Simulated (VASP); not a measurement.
**Li(110), as cut: electronic structure**

Wanted: what it costs to take an electron out of Li(110), held as cut.

Calculated with VASP 6.6.1; r2SCAN; plane waves and PAW (Li).

### 1. Set-up

The cell holds 7 atoms: 7 Li. Cell: a = 3.022 Å, b = 3.022 Å, c = 32.807 Å, α = 90.0°, β = 90.0°, γ = 70.5°. Vacuum lies along c.

As a file:

```cif
data_structure
_symmetry_space_group_name_H-M 'P 1'
_symmetry_Int_Tables_number 1
_cell_length_a 3.0224
_cell_length_b 3.0224
_cell_length_c 32.8068
_cell_angle_alpha 90.000
_cell_angle_beta 90.000
_cell_angle_gamma 70.529
_cell_volume 282.55
loop_
_atom_site_label
_atom_site_type_symbol
_atom_site_fract_x
_atom_site_fract_y
_atom_site_fract_z
_atom_site_occupancy
Li1 Li 0.00000 0.00000 0.27433 1
Li2 Li 0.50000 0.50000 0.34956 1
Li3 Li 0.00000 0.00000 0.42478 1
Li4 Li 0.50000 0.50000 0.50000 1
Li5 Li 0.00000 0.00000 0.57522 1
Li6 Li 0.50000 0.50000 0.65044 1
Li7 Li 0.00000 0.00000 0.72567 1
```

### 2. Vacuum level and density of states

A static run writes the electrostatic potential without exchange and correlation (LVHAR), which is flat in the vacuum and gives the level to count from. The dipole correction cancels the field that unlike faces would set up across the vacuum.

INCAR reads:

```
SYSTEM = Li
PREC = Normal
ENCUT = 300
EDIFF = 1E-06
NELM = 120
ISMEAR = -1
SIGMA = 0.1
LREAL = .FALSE.
ALGO = Normal
METAGGA = R2SCAN
LASPH = .TRUE.
NBANDS = 21
LORBIT = 11
LWAVE = .FALSE.
LCHARG = .TRUE.
IDIPOL = 3
LDIPOL = .TRUE.
DIPOL = 0.5 0.5 0.5
LVHAR = .TRUE.
LVACPOTAV = .TRUE.
LELF = .TRUE.
NEDOS = 1500
```

POSCAR reads:

```
Li
1.0
    2.4678026663     -1.7450000000      0.0000000000
    2.4678026663      1.7450000000      0.0000000000
    0.0000000000      0.0000000000     32.8068159980
Li
7
Direct
    0.0000000000      0.0000000000      0.2743332361
    0.5000000000      0.5000000000      0.3495554908
    0.0000000000      0.0000000000      0.4247777454
    0.5000000000      0.5000000000      0.5000000000
    0.0000000000      0.0000000000      0.5752222546
    0.5000000000      0.5000000000      0.6504445092
    0.0000000000      0.0000000000      0.7256667639
```

KPOINTS reads:

```
Automatic mesh
0
Gamma
14 14 1
0 0 0
```

KPOINTS_OPT reads:

```
Line mode
14
Line-mode
Reciprocal
  0.00000000   0.00000000   0.00000000 GAMMA
  0.37500000  -0.37500000   0.00000000 X

  0.37500000  -0.37500000   0.00000000 X
  0.62500000   0.37500000   0.00000000 A1

  0.62500000   0.37500000   0.00000000 A1
  0.50000000   0.50000000   0.00000000 Y

  0.50000000   0.50000000   0.00000000 Y
  0.00000000   0.00000000   0.00000000 GAMMA
```

Potentials, in the order of the species: Li (PBE family, release 64).

Command:

```bash
> mpirun -np 2 vasp_std
```

What it wrote:

```text
[banner, memory and clock lines left out]
running    2 mpi-ranks, on    1 nodes
 distrk:  each k-point on    2 cores,    1 groups
 distr:  one band on    1 cores,    2 groups

 POSCAR found type information on POSCAR Li
 POSCAR found :  1 types and       7 ions
|                                                                             |
|               ----> ADVICE to this user running VASP <----                  |
|                                                                             |
|     You enforced a specific xc type in the INCAR file but a different       |
|     [... a line on the potential file left out ...]
|     I HOPE YOU KNOW WHAT YOU ARE DOING!                                     |
|                                                                             |

 LDA part: xc-table for (None), standard interpolation
|                                                                             |
|           W    W    AA    RRRRR   N    N  II  N    N   GGGG   !!!           |
|           W    W   A  A   R    R  NN   N  II  NN   N  G    G  !!!           |
|           W    W  A    A  R    R  N N  N  II  N N  N  G       !!!           |
|           W WW W  AAAAAA  RRRRR   N  N N  II  N  N N  G  GGG   !            |
|           WW  WW  A    A  R   R   N   NN  II  N   NN  G    G                |
|           W    W  A    A  R    R  N    N  II  N    N   GGGG   !!!           |
|                                                                             |
|     The number of bands has been changed from the values supplied in        |
|     The orbitals not found in the WAVECAR file will be initialized with     |
|     random numbers, which is usually adequate. For correlated               |
|     calculations, however, you should redo the groundstate calculation.     |
|     I found NBANDS = 21. Now, NBANDS = 22.                                  |
|                                                                             |

 POSCAR, INCAR and KPOINTS ok, starting setup
 FFT: planning ... GRIDC
 FFT: planning ... GRID_SOFT
 FFT: planning ... GRID
 WAVECAR not read
 entering main loop
       N       E                     dE             d eps       ncg     rms          rms(c)
DAV:   1    -0.917719439514E+01   -0.91772E+01   -0.13270E+03  2508   0.122E+02
DAV:   2    -0.164889716925E+02   -0.73118E+01   -0.70422E+01  3338   0.256E+01
DAV:   3    -0.167725938620E+02   -0.28362E+00   -0.28090E+00  3314   0.413E+00
DAV:   4    -0.167806327651E+02   -0.80389E-02   -0.80364E-02  3206   0.723E-01
DAV:   5    -0.167810861372E+02   -0.45337E-03   -0.45336E-03  3618   0.167E-01    0.137E+00
DAV:   6    -0.168956456874E+02   -0.11456E+00   -0.18900E+01  3642   0.300E+00    0.209E+00
DAV:   7    -0.160437796961E+02    0.85187E+00   -0.93807E+00  3252   0.209E+00    0.658E-01
DAV:   8    -0.159214795903E+02    0.12230E+00   -0.14374E+00  3224   0.922E-01    0.508E-01
DAV:   9    -0.159286242781E+02   -0.71447E-02   -0.10358E+00  3106   0.779E-01    0.318E-01
DAV:  10    -0.158868370628E+02    0.41787E-01   -0.92146E-02  2734   0.274E-01    0.126E-01
DAV:  11    -0.158829064263E+02    0.39306E-02   -0.46399E-02  2942   0.198E-01    0.784E-02
DAV:  12    -0.158857078269E+02   -0.28014E-02   -0.16557E-02  2828   0.152E-01    0.787E-02
DAV:  13    -0.158844998905E+02    0.12079E-02   -0.13094E-02  3050   0.955E-02    0.235E-02
DAV:  14    -0.158856950319E+02   -0.11951E-02   -0.34231E-03  2690   0.572E-02    0.352E-02
DAV:  15    -0.158857271679E+02   -0.32136E-04   -0.24540E-03  2704   0.424E-02    0.648E-03
DAV:  16    -0.158859146673E+02   -0.18750E-03   -0.69167E-05  2826   0.176E-02    0.348E-03
DAV:  17    -0.158860474595E+02   -0.13279E-03   -0.23537E-05  2568   0.114E-02    0.113E-03
DAV:  18    -0.158860664165E+02   -0.18957E-04   -0.30286E-06  2670   0.396E-03    0.959E-04
DAV:  19    -0.158860893353E+02   -0.22919E-04   -0.37419E-06  2914   0.370E-03    0.731E-04
DAV:  20    -0.158860965293E+02   -0.71941E-05   -0.84920E-07  2626   0.252E-03    0.604E-04
DAV:  21    -0.158861025344E+02   -0.60050E-05   -0.38535E-07  2858   0.170E-03    0.276E-04
DAV:  22    -0.158861044925E+02   -0.19581E-05   -0.27645E-07  2538   0.142E-03    0.115E-04
DAV:  23    -0.158861049565E+02   -0.46407E-06   -0.94260E-08  2526   0.970E-04
|                                                                             |
|           W    W    AA    RRRRR   N    N  II  N    N   GGGG   !!!           |
|           W    W   A  A   R    R  NN   N  II  NN   N  G    G  !!!           |
|           W    W  A    A  R    R  N N  N  II  N N  N  G       !!!           |
|           W WW W  AAAAAA  RRRRR   N  N N  II  N  N N  G  GGG   !            |
|           WW  WW  A    A  R   R   N   NN  II  N   NN  G    G                |
|           W    W  A    A  R    R  N    N  II  N    N   GGGG   !!!           |
|                                                                             |
|     Did not find any points to average over, which means that no vacuum     |
|     field-free region was found. Please increase the size of  your cell     |
|     in the dimension of the dipole correction to obtain accurate            |
|     workfunction values.                                                    |
|                                                                             |

   1 F= -.15886105E+02 E0= -.15830200E+02  d E =-.111811E+00
 Start KPOINTS_OPT (optional k-point list driver)
k-point batch [1-56\56]
       N       E                     dE             ncg
DAV:   1    -0.847287866340E+02   -0.85989E+04     2472
DAV:   2    -0.560355400666E+03   -0.47563E+03     3404
DAV:   3    -0.584040763104E+03   -0.23685E+02     3160
DAV:   4    -0.584370041499E+03   -0.32928E+00     3090
DAV:   5    -0.584377650433E+03   -0.76089E-02     3240
DAV:   6    -0.584377938248E+03   -0.28781E-03     3204
DAV:   7    -0.584377949675E+03   -0.11427E-04     3250
DAV:   8    -0.584377950107E+03   -0.43141E-06     2116
```

Run time: 3.1 min. Hardware: 2 MPI ranks of AMD EPYC 9R14 (Zen 4), shared host; peak memory 0.4 GiB; 6.3 min of CPU time.

Lines that name or quote the potential files are left out of all logs, and their timing lines are given in words.

Parts of OUTCAR (step 2):

```text
ion  position               nearest neighbor table
   1  0.000  0.000  0.274-   2 3.02   2 3.02
   2  0.500  0.500  0.350-   3 3.02   3 3.02   1 3.02   1 3.02
   3  0.000  0.000  0.425-   2 3.02   4 3.02   2 3.02   4 3.02
   4  0.500  0.500  0.500-   3 3.02   5 3.02   3 3.02   5 3.02
   5  0.000  0.000  0.575-   4 3.02   6 3.02   4 3.02   6 3.02
   6  0.500  0.500  0.650-   5 3.02   5 3.02   7 3.02   7 3.02
   7  0.000  0.000  0.726-   6 3.02   6 3.02

  LATTYP: Found a base centered orthorhombic cell.
 ALAT       =     3.4900000000
 B/A-ratio  =     1.4142135623
 C/A-ratio  =     9.4002338103

 Subroutine GETGRP returns: Found  8 space group operations
 (whereof  8 operations were pure point group operations)

The static configuration has the point symmetry D_2h.

 Found     57 irreducible k-points:

   k-points           NKPTS =     57   k-points in BZ     NKDIM =     57   number of bands    NBANDS=     22

   dimension x,y,z NGX =    14 NGY =   14 NGZ =  140
   dimension x,y,z NGXF=    28 NGYF=   28 NGZF=  280

   ENCUT  =  300.0 eV  22.05 Ry    4.70 a.u.   4.27  4.27 46.33*2*pi/ulx,y,z

   NELECT =       7.0000    total number of electrons

 k-points in reciprocal lattice and weights: Automatic mesh
   0.00000000  0.00000000  0.00000000       0.005
   0.07142857  0.00000000  0.00000000       0.020
   0.14285714  0.00000000  0.00000000       0.020
   0.21428571  0.00000000  0.00000000       0.020
   0.28571429  0.00000000  0.00000000       0.020
   0.35714286  0.00000000  0.00000000       0.020
   0.42857143  0.00000000  0.00000000       0.020
   0.50000000  0.00000000  0.00000000       0.010
   0.07142857  0.07142857  0.00000000       0.010
[...]
-0.42857143  0.42857143  0.00000000       0.010
   0.50000000  0.50000000  0.00000000       0.005

 dipolmoment           0.000000      0.000000      0.000000 electrons x Angstroem

 average (electrostatic) potential at core
       1 -34.4214       2 -33.9239       3 -33.8951       4 -33.9053       5 -33.8951
       6 -33.9239       7 -34.4214

 E-fermi :  -1.2718

 k-point     1 :       0.0000    0.0000    0.0000
  band No.  band energies     occupation
    ...
      3      -4.4111      2.00000
      4      -3.8061      2.00000
      5      -3.0398      2.00000
      6      -2.1717      1.99975
      7      -1.3628      1.42624
      8      -0.9743      0.09717
      9       1.7300      0.00000
     10       1.9632      0.00000
     11       2.3759      0.00000
     12       3.1537      0.00000
    ...

 k-point     2 :       0.0714    0.0000    0.0000
  band No.  band energies     occupation
    ...
      3      -4.3321      2.00000
      4      -3.7266      2.00000
      5      -2.9589      2.00000
      6      -2.0869      1.99942
      7      -1.2693      0.98784
      8      -0.8736      0.03662
      9       1.8116      0.00000
     10       2.0514      0.00000
     11       2.4412      0.00000
     12       3.2257      0.00000
    ...

 k-point     3 :       0.1429    0.0000    0.0000
  band No.  band energies     occupation
    ...
      2      -4.5082      2.00000
      3      -4.0956      2.00000
      4      -3.4891      2.00000
      5      -2.7180      2.00000
      6      -1.8356      1.99291
      7      -0.9915      0.11437
      8      -0.5715      0.00182
      9       2.0406      0.00000
     10       2.3120      0.00000
     11       2.6280      0.00000
    ...

  Total        0.2103003     -0.1159732     -0.4917011      0.0000000      0.0000000      0.0000000
  in kB        1.1924787     -0.6576095     -2.7881225      0.0000000      0.0000000      0.0000000
  external PRESSURE =      -0.7510845 kB  Pullay stress =       0.0000000 kB

  energy-cutoff  :      300.00
  volume of cell :      282.55
      direct lattice vectors                 reciprocal lattice vectors
     2.467802666 -1.745000000  0.000000000     0.202609393 -0.286532951  0.000000000
     2.467802666  1.745000000  0.000000000     0.202609393  0.286532951  0.000000000
     0.000000000  0.000000000 32.806815998     0.000000000  0.000000000  0.030481471

 POSITION                                       TOTAL-FORCE (eV/Angst)
 -----------------------------------------------------------------------------------
      0.00000      0.00000      9.00000        -0.000000      0.000000      0.081516
      2.46780      0.00000     11.46780        -0.000000      0.000000     -0.062911
      0.00000      0.00000     13.93561         0.000000      0.000000     -0.012969
      2.46780      0.00000     16.40341         0.000000      0.000000      0.000000
      0.00000      0.00000     18.87121        -0.000000      0.000000      0.012969
      2.46780      0.00000     21.33901        -0.000000      0.000000      0.062911
      0.00000      0.00000     23.80682         0.000000      0.000000     -0.081516
 -----------------------------------------------------------------------------------
    total drift:                                0.000000     -0.000000      0.000000

  FREE ENERGIE OF THE ION-ELECTRON SYSTEM (eV)
  ---------------------------------------------------
  free  energy   TOTEN  =       -15.8861049565 eV

  energy  without entropy=      -15.7742940435  energy(sigma->0) =      -15.83019950

 vacuum level on the upper side and lower side of the slab         1.987         1.987

 total charge
# of ion       s       p       d       tot
------------------------------------------
    1        0.118   0.071   0.000   0.189
    2        0.114   0.090   0.000   0.204
    3        0.115   0.090   0.000   0.205
    4        0.115   0.090   0.000   0.205
    5        0.115   0.090   0.000   0.205
    6        0.114   0.090   0.000   0.204
    7        0.118   0.071   0.000   0.189
--------------------------------------------------
tot          0.809   0.591   0.000   1.400

[... 3 further parts left out ...]
```

This run has no spin polarisation. Its electron count is odd, so without a moment it is a metal by construction. The PAW data sets were made with PBE, which is usual practice but a small mismatch for other functionals.

This step gave:

```yaml
electronic_cycles: 23
electrons: 7
free_energy_toten: -15.89 eV
energy_at_zero_smearing: -15.83 eV
fermi_energy: -1.272 eV
metallic: yes
dos_at_the_fermi_level: 3.450 states/eV/cell
dipole_moment: 0, 0, 0 e·Å
vacuum_levels: 1.987, 1.987 eV
work_functions_of_the_upper_and_lower_face: 3.259, 3.259 eV
```

Electronic bands along the path, in eV, zero at the Fermi level; # counts the bands kept:

```tsv
point	#1	#2	#3	#4
Γ	-3.78	-3.55	-3.14	-2.53
0.46 of the way	-2.54	-2.31	-1.91	-1.30
X	1.21	1.48	1.97	2.11
0.46 of the way	0.00	0.03	0.10	0.16
A1	1.21	1.48	1.97	2.11
0.46 of the way	0.63	0.90	1.39	2.11
Y	0.39	0.67	1.16	1.88
0.46 of the way	-2.29	-2.06	-1.63	-1.01
Γ	-3.78	-3.55	-3.14	-2.53
```

Means over bins of 0.047 eV. Table of density of states by energy, zero at the Fermi level; read off at these points; values in states/eV/cell:

```tsv
energy (eV)	total	Li s	Li p
-4.500	0	0	0
-4.250	0.00416	6.9e-4	0
-4.000	0.0488	0.00919	5.5e-5
-3.750	0.301	0.0559	0.00283
-3.500	0.691	0.125	0.0108
-3.250	0.948	0.164	0.0225
-3.000	1.21	0.200	0.0383
-2.750	1.30	0.205	0.0527
-2.500	1.60	0.240	0.0786
-2.250	1.65	0.235	0.0937
-2.000	1.78	0.238	0.119
-1.750	2.06	0.260	0.152
-1.500	1.98	0.235	0.163
-1.250	2.32	0.256	0.213
-1.000	2.38	0.243	0.238
-0.750	2.48	0.229	0.269
-0.500	2.68	0.225	0.313
-0.250	2.85	0.210	0.364
0.000	3.46	0.211	0.481
0.250	3.48	0.163	0.524
0.500	3.76	0.134	0.610
0.706	4.26	0.137	0.710
0.750	4.25	0.134	0.712
1.000	3.51	0.0940	0.601
1.250	2.62	0.0551	0.452
1.500	2.63	0.0513	0.465
1.750	2.73	0.0412	0.501
2.000	1.83	0.0258	0.330
2.250	1.11	0.0127	0.204
2.500	1.23	0.0126	0.225
2.750	1.33	0.0145	0.243
3.000	1.60	0.0485	0.234
3.250	3.02	0.227	0.286
3.500	5.72	0.431	0.594
3.537	5.97	0.434	0.636
3.631	6.18	0.425	0.682
3.750	5.74	0.391	0.632
4.000	4.52	0.284	0.498
4.250	4.47	0.246	0.536
4.500	4.50	0.205	0.568
4.750	4.51	0.180	0.561
5.000	4.25	0.161	0.519
5.250	4.31	0.139	0.521
5.500	4.00	0.126	0.495
5.750	3.82	0.137	0.491
6.000	4.70	0.192	0.642
6.250	5.93	0.291	0.755
6.500	6.26	0.350	0.793
6.699	6.5	0.440	0.842
6.750	6.45	0.456	0.846
6.793	6.34	0.458	0.843
7.000	5.41	0.361	0.778
7.250	5.38	0.284	0.804
7.500	5.31	0.294	0.723
7.750	5.53	0.314	0.733
```

The planar average of the electrostatic potential oscillates, so the rows of the table below give means over windows of 2.46 Å about each position, cut where the curve ends. Its maxima inside the range that stand out by 2 % of the span (Å: eV): 10.2: 1.82, 12.7: 1.83, 15.1: 1.81, 17.7: 1.81, 20.2: 1.83, 22.6: 1.82. Its minima: 9.0: -3.40, 11.5: -3.09, 13.9: -3.06, 16.4: -3.07, 18.9: -3.06, 21.3: -3.09, 23.8: -3.40.

Zero at the Fermi level. Table of planar average of the electrostatic potential by height; means over each step:

height (Å), planar average of the electrostatic potential (eV) and a bar from the least value:
```
     1.23       3.26 ##############################
     3.69       3.26 ##############################
     6.15       3.09 #############################
     8.61      -0.55 
    11.07      -0.34 ##
    13.53      -0.32 ##
    15.99      -0.33 ##
    18.45      -0.32 ##
    20.91      -0.34 ##
    23.37      -0.57 
    25.83       2.53 ########################
    28.29       3.25 ##############################
    30.75       3.26 ##############################
```

Density of states in the PAW spheres, an atom over height of the layer and energy from the Fermi level.

Ten even steps from '0' (0.000 states/eV) to '9' (0.114 states/eV), each cell a mean:
```
9889889
8888888
6677766
6666666
5566655
5555555
4444444
3444443
2333332
1322231
0111110
0000000
0000000
0000000
0000000
0000000
0000000
0000000
0000000
0000000
0000000
0000000
```
Columns: height of the layer (Å) from 9 to 23.8; rows upwards: energy from the Fermi level (eV) from -7.9 to 0.5.

Force by atom:

```tsv
atom	x (eV/Å)	y (eV/Å)	z (eV/Å)	size
Li1	0.0000	0.0000	0.0815	0.0815
Li2	0.0000	0.0000	-0.0629	0.0629
Li3	0.0000	0.0000	-0.0130	0.0130
Li4	0.0000	0.0000	0.0000	0.0000
Li5	0.0000	0.0000	0.0130	0.0130
Li6	0.0000	0.0000	0.0629	0.0629
Li7	0.0000	0.0000	-0.0815	0.0815
```

Electrostatic potential energy in the ca plane at fractional y = 0.000, with atoms of Li within 0.2 Å of it. With pseudopotentials it is smooth inside the atoms' cores, unlike the true potential.

Ten even steps from '0' (-21 eV) to '9' (2 eV), each cell a mean:
```
86100589999999840026899999987200378999999999
97645789999999875468999999998644689999999999
99888899999999988889999999999877889999999999
99999999999999999999999999999988999999999999
99888999999999998899999999999988899999999999
98767899999999987678999999998766789999999999
87312689999999862147899999997411578999999999
85000489999999740016899999987200278999999999
```
Columns run along c (16.0 Å, from fractional 0.39 to 0.88 of the cell; values clipped at the 3rd and 97th percentile), rows up along a (3.0 Å). Atoms in or near the plane, at fractional coordinates: Li at (0.42, 0.00), Li at (0.58, 0.00), Li at (0.73, 0.00).

ELF in the ca plane at fractional y = 0.000, with atoms of Li within 0.2 Å of it. It is the smooth field of the valence electrons, not physical close to the nuclei.

Ten even steps from '0' (0.00) to '9' (0.74), each cell a mean:
```
73000047888888610001688888774000002221100000
75211368888888741114788887776421234432100000
87645688887788875457888877888877777542100000
88777888877788887778888777889999998642100000
88766788887788886667888877889999987642100000
86422478888888753235788877787644455432100000
74000157888888620002688888775200012321100000
62000047888888510001588888763000001221000000
```
Columns run along c (16.0 Å, from fractional 0.39 to 0.88 of the cell), rows up along a (3.0 Å). Atoms in or near the plane, at fractional coordinates: Li at (0.42, 0.00), Li at (0.58, 0.00), Li at (0.73, 0.00).

Valence density in the ca plane at fractional y = 0.000, with atoms of Li within 0.2 Å of it. It is the smooth field of the valence electrons, not physical close to the nuclei.

Ten even steps from '0' (0.000 e/Å³) to '9' (0.056 e/Å³), each cell a mean:
```
86444589999998754446899998987433222110000000
87655789999999875567899988998755432110000000
98878899998999988788999988999987643210000000
99888999998999998899999888999998753210000000
99888999998999988889999888999998643210000000
98767889999999886678999988999876543210000000
87544689999999864457899988987544332110000000
86434579999998754346899998886333222110000000
```
Columns run along c (16.0 Å, from fractional 0.39 to 0.88 of the cell), rows up along a (3.0 Å). Atoms in or near the plane, at fractional coordinates: Li at (0.42, 0.00), Li at (0.58, 0.00), Li at (0.73, 0.00).

The map of layer states is cut here 0.5 eV above the Fermi level, so it leaves out the states above that.

The vacuum level lies 3.26 eV above the Fermi level at the upper face; both faces agree, as the slab has next to no dipole.

The program found no field-free point at its default tolerance, but its printed level agrees with the flat part of the planar average.

On this mesh the fine structure of the density of states is sampling noise, and high empty states may be cut by the number of bands.

### 3. Derived quantities

This step: slab, r2SCAN; plane waves and PAW (VASP 6.6.1).

No new run; the numbers come from the runs before.

(Continued in part 2 of 2.)

[Lines on the potential files, build, host, timing and source positions are cut from VASP's logs without a mark.]

[Logs are printed without paths, hosts, clocks, repeated set-up lines and the standing remarks that a program may print on its own settings, such as how far it seeks lower states.]

[Hosts, paths, dates, database ids (printed as entryN), source tags and the programs' standing remarks are cut or masked in the printed files.]

[Runs that stopped without an error message from VASP are left out.]

[In band tables of VASP the shares of atoms and orbitals are scaled to a sum of 1 inside the atoms' spheres.]
